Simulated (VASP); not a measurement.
Level of theory: MS2 meta-GGA, VASP's PBE PAW potentials (set 64) (plane waves; VASP).

Input for VASP

INCAR:
```
# general
SYSTEM   =  EuS
PREC     =  Accurate
ENCUT    =  520
LREAL    =  .FALSE.
LASPH    =  .TRUE.   # aspherical one-centre terms

# electronic loop
EDIFF    =  1E-7   # SCF stop (eV)
NELM     =  100
ALGO     =  Normal
LMAXMIX  =  6
LMIXTAU  =  .TRUE.

# smearing
ISMEAR   =  0
SIGMA    =  0.05   # width (eV)

# functional
METAGGA  =  MS2

# ions
ISIF     =  2   # forces and stress, cell fixed

# output
LWAVE    =  .FALSE.
LCHARG   =  .FALSE.
```

File POSCAR:
```
EuS
5.9249750
  0.0000000000   0.5000000165   0.5000000165
  0.5000000165   0.0000000000   0.5000000165
  0.5000000165   0.5000000165   0.0000000000
Eu S
1 1
direct
  0.0000000000   0.0000000000   0.0000000000
  0.5000000000   0.5000000000   0.5000000000
```

### KPOINTS
```
Automatic
0
G
  8 8 8
0 0 0
```

POTCAR, in this order: Eu_2 S (PBE.64 set). Program: vasp_std.

Output

OUTCAR:
```
 ion  position               nearest neighbor table
   1  0.000  0.000  0.000-   2 2.96   2 2.96   2 2.96   2 2.96   2 2.96   2 2.96
   2  0.500  0.500  0.500-   1 2.96   1 2.96   1 2.96   1 2.96   1 2.96   1 2.96
  LATTYP: Found a face centered cubic cell.
 ALAT       =     5.9249751958
 Subroutine PRICEL returns:
 Original cell was already a primitive cell.
 Subroutine GETGRP returns: Found 48 space group operations
The static configuration has the point symmetry O_h .
The dynamic configuration has the point symmetry O_h .
 Subroutine INISYM returns: Found 48 space group operations
 Subroutine IBZKPT returns following result:
 Found     29 irreducible k-points:

 Following reciprocal coordinates:
            Coordinates               Weight
  0.000000  0.000000  0.000000      1.000000
  0.125000  0.000000  0.000000      8.000000
  0.250000  0.000000  0.000000      8.000000
  0.375000  0.000000  0.000000      8.000000
  0.500000  0.000000  0.000000      4.000000
  0.125000  0.125000  0.000000      6.000000
  0.250000  0.125000  0.000000     24.000000
  0.375000  0.125000  0.000000     24.000000
  0.500000  0.125000  0.000000     24.000000
 -0.375000  0.125000  0.000000     24.000000
 -0.250000  0.125000  0.000000     24.000000
 -0.125000  0.125000  0.000000     12.000000
  0.250000  0.250000  0.000000      6.000000
  0.375000  0.250000  0.000000     24.000000
  0.500000  0.250000  0.000000     24.000000
 -0.375000  0.250000  0.000000     24.000000
 -0.250000  0.250000  0.000000     12.000000
  0.375000  0.375000  0.000000      6.000000
  0.500000  0.375000  0.000000     24.000000
 -0.375000  0.375000  0.000000     12.000000
  0.500000  0.500000  0.000000      3.000000
  0.375000  0.250000  0.125000     24.000000
  0.500000  0.250000  0.125000     48.000000
 -0.375000  0.250000  0.125000     24.000000
...
```

OSZICAR:
```
       N       E                     dE             d eps       ncg     rms          rms(c)
DAV:   1     0.769512241545E+02    0.76951E+02   -0.60370E+03   638   0.117E+03
DAV:   2     0.551111723375E+00   -0.76400E+02   -0.73178E+02   877   0.304E+02
DAV:   3    -0.723311030051E+01   -0.77842E+01   -0.73945E+01  1066   0.729E+01
DAV:   4    -0.742386015913E+01   -0.19075E+00   -0.19020E+00  1073   0.105E+01
DAV:   5    -0.742649379870E+01   -0.26336E-02   -0.26314E-02  1067   0.104E+00    0.157E+01
DAV:   6    -0.266143450191E+01    0.47651E+01   -0.53549E+00   991   0.306E+01    0.869E+00
DAV:   7    -0.360235054736E+01   -0.94092E+00   -0.64773E-01   998   0.920E+00    0.480E+00
DAV:   8    -0.350712215695E+01    0.95228E-01   -0.23594E-01   956   0.610E+00    0.234E+00
DAV:   9    -0.359464297790E+01   -0.87521E-01   -0.33090E-01   735   0.668E+00    0.503E-01
DAV:  10    -0.349185041713E+01    0.10279E+00   -0.38619E-01   653   0.705E+00    0.479E-01
DAV:  11    -0.351380008332E+01   -0.21950E-01   -0.11077E-02   700   0.129E+00    0.943E-02
DAV:  12    -0.351920232886E+01   -0.54022E-02   -0.81867E-04   924   0.423E-01    0.737E-02
DAV:  13    -0.353009761596E+01   -0.10895E-01   -0.60240E-03   680   0.107E+00    0.709E-02
DAV:  14    -0.353075313087E+01   -0.65551E-03   -0.49803E-04   967   0.255E-01    0.933E-02
DAV:  15    -0.353093158752E+01   -0.17846E-03   -0.15712E-04   743   0.151E-01    0.590E-02
DAV:  16    -0.353118845309E+01   -0.25687E-03   -0.10072E-04   733   0.108E-01    0.342E-02
DAV:  17    -0.353128950633E+01   -0.10105E-03   -0.20751E-05   810   0.626E-02    0.479E-02
DAV:  18    -0.353139494480E+01   -0.10544E-03   -0.16047E-04   683   0.150E-01    0.257E-02
DAV:  19    -0.353139648848E+01   -0.15437E-05   -0.14458E-05  1063   0.353E-02    0.103E-02
DAV:  20    -0.353139318012E+01    0.33084E-05   -0.38009E-06   704   0.247E-02    0.104E-02
DAV:  21    -0.353139437828E+01   -0.11982E-05   -0.94047E-06   683   0.319E-02    0.189E-03
DAV:  22    -0.353139554504E+01   -0.11668E-05   -0.88657E-07   990   0.859E-03    0.194E-03
DAV:  23    -0.353139479278E+01    0.75225E-06   -0.37956E-08   495   0.266E-03    0.672E-04
DAV:  24    -0.353139481822E+01   -0.25440E-07   -0.75744E-09   391   0.183E-03
   1 F= -.35313948E+01 E0= -.35313948E+01  d E =-.879275E-12
```

File OUTCAR:
```
------------------------ aborting loop because EDIFF is reached ----------------------------------------
  FORCE on cell =-STRESS in cart. coord.  units (eV):
  Direction    XX          YY          ZZ          XY          YZ          ZX
  --------------------------------------------------------------------------------------
  Total       -1.0758398     -1.0758398     -1.0758398     -0.0000000      0.0000000      0.0000000
  in kB      -33.1480935    -33.1480935    -33.1480935     -0.0000000      0.0000000      0.0000000
  external PRESSURE =     -33.1480935 kB  Pullay stress =       0.0000000 kB
  volume of cell :       52.00
      direct lattice vectors                 reciprocal lattice vectors
     0.000000000  2.962487598  2.962487598    -0.168777078  0.168777078  0.168777078
     2.962487598  0.000000000  2.962487598     0.168777078 -0.168777078  0.168777078
     2.962487598  2.962487598  0.000000000     0.168777078  0.168777078 -0.168777078
 POSITION                                       TOTAL-FORCE (eV/Angst)
 -----------------------------------------------------------------------------------
      0.00000      0.00000      0.00000         0.000000      0.000000      0.000000
      2.96249      2.96249      2.96249         0.000000      0.000000      0.000000
 -----------------------------------------------------------------------------------
    total drift:                                0.000000     -0.000000     -0.000000
  FREE ENERGIE OF THE ION-ELECTRON SYSTEM (eV)
  ---------------------------------------------------
  free  energy   TOTEN  =        -3.5313948182 eV

  energy  without entropy=       -3.5313948182  energy(sigma->0) =       -3.53139482
```
(Selected blocks of OUTCAR.)

The 4f electrons are frozen in the core of the lanthanide potential, so 4f levels, which can set the real gap, and their magnetism are missing.

The compound is EuS in the rock salt structure. This cell is one point of a volume scan, at 1.06 of the reference volume.
